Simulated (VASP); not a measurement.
Here is the system:

```
CELL_PARAMETERS angstrom
      0.00000     2.11990     2.11990
      2.11990     0.00000     2.11990
      2.11990     2.11990     0.00000
ATOMIC_POSITIONS crystal
  Be 0.25000 0.25000 0.25000
  Be 0.75000 0.75000 0.75000
  C  0.00000 0.00000 0.00000
```

These are r2SCAN meta-GGA, VASP's PBE PAW potentials (set 64) (plane waves; VASP) values and carry that method's errors. Numerical set-up: 520 eV cut-off, 9×9×9 Γ-centred mesh, Gaussian smearing of 0.050 eV, potentials Be C.

**Question.** What does the run give for the energy per atom (σ→0), pressure?

**Answer.** 
```yaml
energy per atom (σ→0): -624.6 kJ/mol of atoms
pressure: 14.03 GPa
```

The absolute energy has meaning only against runs of the same code, potentials and settings.

The compound is Be2C in the antifluorite structure. This cell is one point of a volume scan, at 0.94 of the reference volume.
